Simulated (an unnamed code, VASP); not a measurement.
# Cross-check of SnS2 (1T-SnS2 bilayer, AB) between VASP and the unnamed code

Aim: how closely do two programs agree when they are given the same cell, functional and k mesh? Of the first pair: The structure shown is the start of the unnamed-code relaxation below; VASP solves that cell, so the two are compared at the walk's first step.

Program: the unnamed code. Level of theory: plane waves, with VASP 6.6.1 beside it; PBE with D3(BJ). Results are calculated unless marked as measured.

## (1) The structure

The cell holds 6 atoms: 4 S and 2 Sn. Cell: a = 3.700 Å, b = 3.700 Å, c = 44.230 Å, α = 90.0°, β = 90.0°, γ = 120.0°. Vacuum lies along c.

## (2) the unnamed code: relaxation, PBE with D3(BJ)

The unnamed code runs on its default PAW (the set named soft_2) files.

The two programs are compared at the cell with which this relaxation starts, whose forces are those of its first step.

input.yaml reads:

```yaml
crystal:
  lattice:
    - [3.7, 0.0, 0.0]
    - [-1.85, 3.204293994, 0.0]
    - [0.0, 0.0, 44.2303336865]
  atoms:
    - { symbol: S, position: [0.6666666667, 0.3333333333, 0.4250476637] }
    - { symbol: Sn, position: [0.0, 0.0, 0.4455671432] }
    - { symbol: S, position: [0.3333333333, 0.6666666667, 0.4660866225] }
    - { symbol: S, position: [0.0, 0.0, 0.5339133775] }
    - { symbol: Sn, position: [0.3333333333, 0.6666666667, 0.5544328568] }
    - { symbol: S, position: [0.6666666667, 0.3333333333, 0.5749523363] }
  periodic: [true, true, false]
kpoints:
  mp_grid: { grid: [12, 12, 1] }
hamiltonian:
  xc: pbe
  dispersion: d3bj
scf:
  occupations: { method: fermi_dirac, width: 0.05 }
  convergence: { dr2_threshold: 1.0e-09 }
relax:
  f_tol: 0.004
  max_steps: 90
  cell: {}
output:
  write_potential: true
  write_density: true
  volumetric_format: npy
```

On the command line:

```sh
dft run input.yaml --threads 4 --pin off --max-ram 8192MiB --backend cpu --events-out ev --progress --plain --runs-dir out
```

Numbers of over 12 decimals in the logs are rounded to 6 here.

Output:

```text
Warning: relax.cell: scf.convergence.dr2_threshold = 1e-9 eV is looser than the 2.16944839217e-10 eV advised for a relaxation that steers and ends on the stress (1e-10 eV for each atom of the cell: 6, times the square of relax.cell.stress_2d_tol = 0.05 N/m over 16.6 Å (the atoms' height at the walk's start and 5 Å past either face), 3.007e-2 GPa, over a crystal's default 0.05). What an SCF threshold leaves in a stress goes as its square root, and in the free energy as the threshold itself, and one threshold admits the most on a small cell: [figures from the program's tests cut] Set scf.convergence.dr2_threshold to 2.16944839217e-10 eV or tighter. [rest of the remark cut]
Engine: dft, x86_64-unknown-linux-gnu
Pseudopotentials: kind: paw
Pseudopotential: S, paw, valence charge 6, recommended cutoff 420 eV (normal), S.paw
Pseudopotential: Sn, paw, valence charge 14, recommended cutoff 420 eV (normal), Sn.paw
Functional definition: PBE
  parameter kappa = 0.804
  parameter beta = 0.066725
  exchange = pbe_x(kappa = kappa, mu = beta*pi^2/3)
  correlation = pbe_c(beta = beta)
Crystal: 6 atoms, lattice volume = 524.390 Å³
Basis set: ecut = 420 eV, 10287 PW (Γ), exchange–correlation on 50×50×600 points (8 copies of the dense FFT grid, shifted against one another)
Bands: 32, of which v1, the nominal top of the filled ones, is band 26 counted from 1 (25 counted from 0)
Symmetry: 12 space group operations
Space group: P-3m1 (ITA 164), of the structure as read, at distance tolerance 8.1e-5 Å
k-points: 19 of 144
Non-local potential: S, projectors of the file, l = 0: 2, l = 1: 2, l = 2: 2
Non-local potential: Sn, projectors of the file, l = 0: 2, l = 1: 2, l = 2: 2, l = 3: 2
PAW form: soft (Blöchl's): semilocal exchange-correlation on the pseudo side does not see the compensation charge
PAW one-centre angular grid: S, 110 points (default); XC on 64 Gauss nodes
PAW one-centre angular grid: Sn, 590 points (default); XC on 64 Gauss nodes
Initial density: superposition of atomic densities (neutral atoms: chi_scale 0, normalization atom), corrected by the library's trained network
Initial wavefunctions: pseudopotential atomic-orbital guess
Functional: x = pbe(κ = 0.804, μ = 0.219515), c = pbe(β = 0.066725)
SCF iter   1: F=—  HF=-15653.573428 eV  |F-HF|=—  |Δ(HF+E_count)|=         —  Δρ=2.23e-3  dr2=4.03e-2  ethr=1.77e-3  ⟨swp⟩=23.0  Hψ=5966  notcnv=0
preconditioner: auto → Resta (q_TF=auto, 1.856 Å⁻¹)  ε∞=1.5  [insulator: Δε(μ)=1.526 eV  Ē_g=16.525 eV  σ=0.050 eV  W_gap=1.00  n_scr=26 (ndim 8)  ℏωp=11.7 eV  f_vac=0.762  D(μ)=0.00/eV (n_scr^D=0)  ε∞_Penn≈1.5  vacuum switching on, ρ_ref=2.0e-2 e/Å³]
SCF iter   2: F=—  HF=-15653.559866 eV  |F-HF|=—  |Δ(HF+E_count)|=   1.36e-2  Δρ=8.06e-4  dr2=8.72e-3  ethr=7.75e-5  ⟨swp⟩=3.5  Hψ=1686  notcnv=0  defer=32
SCF iter   3: F=—  HF=-15653.559418 eV  |F-HF|=—  |Δ(HF+E_count)|=   4.48e-4  Δρ=4.98e-4  dr2=5.91e-3  ethr=1.68e-5  ⟨swp⟩=4.0  Hψ=1443  notcnv=0  defer=32
SCF iter   4: F=—  HF=-15653.558802 eV  |F-HF|=—  |Δ(HF+E_count)|=   6.16e-4  Δρ=2.24e-4  dr2=2.08e-4  ethr=1.14e-5  ⟨swp⟩=3.2  Hψ=1003  notcnv=0  defer=32
SCF iter   5: F=—  HF=-15653.559115 eV  |F-HF|=—  |Δ(HF+E_count)|=   3.13e-4  Δρ=4.98e-5  dr2=1.14e-5  ethr=4.00e-7  ⟨swp⟩=3.7  Hψ=1533  notcnv=0  defer=32
SCF iter   6: F=—  HF=-15653.559095 eV  |F-HF|=—  |Δ(HF+E_count)|=   1.95e-5  Δρ=1.31e-5  dr2=8.23e-7  ethr=2.20e-8  ⟨swp⟩=2.9  Hψ=1294  notcnv=0  defer=32
SCF iter   7: F=—  HF=-15653.559073 eV  |F-HF|=—  |Δ(HF+E_count)|=   2.27e-5  Δρ=3.55e-6  dr2=7.04e-8  ethr=1.58e-9  ⟨swp⟩=3.6  Hψ=1431  notcnv=0  defer=32
SCF iter   8: F=—  HF=-15653.559073 eV  |F-HF|=—  |Δ(HF+E_count)|=   8.84e-8  Δρ=9.13e-7  dr2=4.94e-9  ethr=1.35e-10  ⟨swp⟩=3.2  Hψ=1229  notcnv=0  defer=32
SCF iter   9: F=-15653.559073 eV  HF=-15653.559073 eV  |F-HF|=2.09e-9  |Δ(HF+E_count)|=   1.50e-8  Δρ=2.40e-7  dr2=3.17e-10  ethr=1.92e-12  ⟨swp⟩=13.7  Hψ=5775  notcnv=0
SCF 1 converged in 9 iterations: F = -15653.559073 eV  dr2 = 3.17e-10
  greatest PAW one-centre occupation: 0.994 electrons in one spin orbital (limit 2), on the Sn atom at site 4 (counted from 0), in its partial waves of l = 2
relax step   1: F+E_penalty+E_count = -15653.55907284 eV  Δ(F+E_penalty+E_count) = +0.000e0 eV  max|allowed force component| = 6.114e0 eV/Å  Δτ_max = 0.0000 Å  P = +49.249 N/m  Ω = 524.390 Å³  fix = [c, alpha, beta]  reactions: c +0.000 N/m  (9 SCF iters, accepted)
[...]
relax step  10: F+E_penalty+E_count = -15660.53907187 eV  Δ(F+E_penalty+E_count) = +6.178e-4 eV  max|allowed force component| = 6.805e-4 eV/Å  Δτ_max = 0.0000 Å  P = -0.070 N/m  Ω = 515.149 Å³  fix = [c, alpha, beta]  reactions: c -0.000 N/m  stress off target by 7.04e-2 N/m on what of the cell is left free  SCF on the basis re-selected at this cell (its energy is not comparable with the rows above)  (6 SCF iters)
[...]
relax step  11: F+E_penalty+E_count = -15660.53911744 eV  Δ(F+E_penalty+E_count) = -4.557e-5 eV  max|allowed force component| = 2.589e-4 eV/Å  Δτ_max = 0.0005 Å  P = -0.003 N/m  Ω = 514.773 Å³  energy of the carried Pulay correction = +2.615e-5 eV  fix = [c, alpha, beta]  reactions: c -0.000 N/m  (6 SCF iters, accepted)
[...]
relax step  12: F+E_penalty+E_count = -15660.53909591 eV  Δ(F+E_penalty+E_count) = +2.154e-5 eV  max|allowed force component| = 2.735e-4 eV/Å  Δτ_max = 0.0000 Å  P = -0.002 N/m  Ω = 514.773 Å³  fix = [c, alpha, beta]  reactions: c -0.000 N/m  stress off target by 2.44e-3 N/m on what of the cell is left free  SCF on the basis re-selected at this cell (its energy is not comparable with the rows above)  (4 SCF iters)
basis re-selected at this cell: Δ(F+E_penalty+E_count) = +2.154e-5 eV, ΔP = +0.000 N/m vs the last step (what re-selecting the basis moved, of the pressure what is left beyond the Pulay correction that the steps carried, after the strain that the cell walked since its last selection, with what the two solves' SCF thresholds leave and, on support functions, any second-order correction that the steps lacked; it is no m [...]
SCF converged after 4 iterations
Free energy (F): -15660.539096 eV
Harris-Foulkes:  -15660.539096 eV  (|F-HF|=5.42e-10)
Internal energy: -15660.539096 eV  (E = F + TS)
E sigma→0 (E₀):  -15660.539096 eV
Entropy (-TS):   -0.000000 eV (-0.000 meV/atom)
Fermi energy:    -6.022101 eV
--- Per-component energies (eV) ---
  E_band       = -918.640431
  E_kinetic    = 800.513646
  E_local      = -158554.369742  (includes V_loc(G=0)·N_el)
  E_nonlocal   = 53.958022
  E_hartree    = 79034.142300
  E_xc         = -1149.073895
  E_vxc        = -537.020917  (∫ρ·V_xc dr)
  E_paw        = -10686.549407  (= ΣΔE_a)
  E_vpaw       = -750.002981  (= ΣTr[D̂ρ^β])
  E_aug_tail   = 0.000006  (compensation charges beyond the density's cutoff)
  E_ewald      = 74842.485647
  E_disp       = -1.645673  (pairwise vdW)
  E_smearing   = -0.000000  (= −TS)
  E_closure    = 0.000000  (closes the sum)
  Σ components = -15660.539096   (vs F -15660.539096, Δ=0.00e0)
--- Forces (eV/Å), atoms counted from 1 ---
  atom   1  S      0.00000000    -0.00000000    -0.00012477
  atom   2  Sn     0.00000000    -0.00000000    -0.00007575
  atom   3  S      0.00000000     0.00000000     0.00027350
  atom   4  S      0.00000000    -0.00000000    -0.00027350
  atom   5  Sn     0.00000000     0.00000000     0.00007575
  atom   6  S      0.00000000     0.00000000     0.00012477
  max |Σ_I F_I| component: 7.40e-17 eV/Å
--- 2D stress c σ (N/m, compression-positive) ---
       -0.002436       0.000000      -0.000000
       -0.000000      -0.002436      -0.000000
       -0.000000      -0.000000      -0.000000
  P = ½ c Tr σ = -0.0024 N/m
--- Band table (eV; the first three rows and the last of 19) ---
  k-point 0: bands = [... 22 lower, -6.9096, -6.9096, -6.8515, -6.8515, -4.5423, -3.9209, -2.9759, -2.8839, ... 2 higher]
  k-point 1: bands = [... 22 lower, -7.1754, -7.0181, -6.8498, -6.7753, -4.1842, -3.7598, -2.5824, -2.4814, ... 2 higher]
  k-point 2: bands = [... 22 lower, -7.7118, -7.0063, -6.8460, -6.7443, -3.8599, -3.7820, -2.1800, -1.9122, ... 2 higher]
  k-point 18: bands = [... 22 lower, -7.5494, -7.4707, -7.4707, -7.3162, -4.0806, -4.0806, -1.1020, -0.6718, ... 2 higher]
  the weakly bound empty levels are not read free of the cell's end (no_gap_told)
--- Relaxed structure (10 steps of the walk, 10 accepted, 2 SCFs on fresh bases) ---
  F+E_penalty+E_count = -15660.53909591 eV   max|allowed force component| = 2.735e-4 eV/Å   (the final SCF, on the basis selected at the relaxed cell)
  cell:  # Å, volume = 514.7728 Å³
    - [3.665915, 0.0, 0]
    - [-1.832957, 3.174775, 0]
    - [0, 0, 44.2303336865]
  atoms:
    - { symbol: S, position: [0.666667, 0.333333, 0.399340] }
    - { symbol: Sn, position: [-1.1250773237399138e-17, 0, 0.432851] }
    - { symbol: S, position: [0.333333, 0.666667, 0.466301] }
    - { symbol: S, position: [-1.8935768137146766e-19, 0, 0.533699] }
    - { symbol: Sn, position: [0.333333, 0.666667, 0.567149] }
    - { symbol: S, position: [0.666667, 0.333333, 0.600660] }
```

The job ended after 42 s (4 threads of AMD EPYC 9R14 (Zen 4), shared host; peak memory 1.1 GiB).

## (3) VASP: single point, PBE with D3(BJ), start cell, pair 1

The same cell, functional, mesh and smearing now go to VASP, with its own data sets.

Lines of VASP's logs that name or quote its potential files are left out.

INCAR reads:

```
SYSTEM = SnS2
PREC = Accurate
ENCUT = 400
EDIFF = 1E-06
NELM = 120
ISMEAR = -1
SIGMA = 0.05
LREAL = .FALSE.
ALGO = Normal
GGA = PE
IVDW = 12
NBANDS = 32
LORBIT = 11
LWAVE = .FALSE.
LCHARG = .FALSE.
ISIF = 2
LDIPOL = .TRUE.
IDIPOL = 3
DIPOL = 0.5 0.5 0.5
LVHAR = .TRUE.
LASPH = .TRUE.
GGA_COMPAT = .FALSE.
EFERMI = MIDGAP
NELMDL = -8
KPAR = 2
```

POSCAR reads:

```
SnS2
1.0
    3.7000000000      0.0000000000      0.0000000000
   -1.8500000000      3.2042940000      0.0000000000
    0.0000000000      0.0000000000     44.2303340000
S Sn
4 2
Direct
    0.6666666667      0.3333333333      0.4250476607
    0.3333333333      0.6666666667      0.4660866228
    0.0000000000      0.0000000000      0.5339133772
    0.6666666667      0.3333333333      0.5749523393
    0.0000000000      0.0000000000      0.4455671305
    0.3333333333      0.6666666667      0.5544328469
```

KPOINTS reads:

```
Automatic mesh
0
Gamma
12 12 1
0 0 0
```

The projector-augmented-wave data sets are S and Sn_d (PBE family, release 64).

On the command line:

```sh
mpirun -np 2 vasp_std
```

Output:

```text
[banner, memory and clock lines left out]
running    2 mpi-ranks, on    1 nodes
 distrk:  each k-point on    1 cores,    2 groups
 distr:  one band on    1 cores,    1 groups

 POSCAR found type information on POSCAR S Sn
 POSCAR found :  2 types and       6 ions
 LDA part: xc-table for (Slater+PW92), standard interpolation
 POSCAR, INCAR and KPOINTS ok, starting setup
 FFT: planning ... GRIDC
 FFT: planning ... GRID_SOFT
 FFT: planning ... GRID
 WAVECAR not read
 entering main loop
       N       E                     dE             d eps       ncg     rms          rms(c)
DAV:   1     0.421798767936E+03    0.42180E+03   -0.20156E+04  1528   0.110E+03
DAV:   2     0.362532933551E+02   -0.38555E+03   -0.37920E+03  1664   0.274E+02
DAV:   3    -0.185265149465E+02   -0.54780E+02   -0.54495E+02  1432   0.131E+02
DAV:   4    -0.208304753753E+02   -0.23040E+01   -0.22921E+01  1624   0.306E+01
DAV:   5    -0.209066899360E+02   -0.76215E-01   -0.76183E-01  1760   0.492E+00
DAV:   6    -0.209087118442E+02   -0.20219E-02   -0.20217E-02  1856   0.744E-01
DAV:   7    -0.209087491230E+02   -0.37279E-04   -0.37277E-04  1856   0.104E-01
DAV:   8    -0.209087499553E+02   -0.83237E-06   -0.83224E-06  1624   0.146E-02    0.209E+01
DAV:   9    -0.193493770008E+02    0.15594E+01   -0.27352E+00  1696   0.176E+01    0.136E+01
DAV:  10    -0.192338767262E+02    0.11550E+00   -0.23828E+00  1912   0.100E+01    0.235E+00
DAV:  11    -0.191540819517E+02    0.79795E-01   -0.61031E-01  1632   0.757E+00    0.103E+00
DAV:  12    -0.191557452749E+02   -0.16633E-02   -0.23995E-02  1680   0.113E+00    0.595E-01
DAV:  13    -0.191554338271E+02    0.31145E-03   -0.34237E-03  1792   0.854E-01    0.526E-01
DAV:  14    -0.191553876835E+02    0.46144E-04   -0.86926E-04  1520   0.193E-01    0.292E-01
[...]
DAV:  22    -0.191556517614E+02   -0.29348E-04   -0.58170E-07   984   0.835E-03    0.632E-03
DAV:  23    -0.191556784248E+02   -0.26663E-04   -0.21795E-06  1144   0.412E-03    0.193E-03
DAV:  24    -0.191556835410E+02   -0.51162E-05   -0.86627E-08  1056   0.157E-03    0.275E-03
DAV:  25    -0.191556908032E+02   -0.72622E-05   -0.62568E-08   992   0.254E-03    0.207E-03
DAV:  26    -0.191556956579E+02   -0.48547E-05   -0.81158E-08  1000   0.113E-03    0.974E-04
DAV:  27    -0.191556979575E+02   -0.22996E-05   -0.33100E-08  1008   0.947E-04    0.993E-04
DAV:  28    -0.191556992902E+02   -0.13327E-05   -0.24010E-08   992   0.985E-04    0.388E-04
DAV:  29    -0.191556994895E+02   -0.19927E-06   -0.40243E-09  1016   0.464E-04
   1 F= -.21039838E+02 E0= -.21039838E+02  d E =-.122526E-07
```

(Part 1 of 2 ends here.)

[Lines on the potential files, build, host, timing and source positions are cut from VASP's logs without a mark.]

[Logs are printed without paths, hosts, clocks, repeated set-up lines and the standing remarks that a program may print on its own settings, such as how far it seeks lower states.]

[Hosts, paths, dates, database ids (printed as entryN), source tags and the programs' standing remarks are cut or masked in the printed files.]

[VASP runs that did not converge can be left out without a line of their own.]
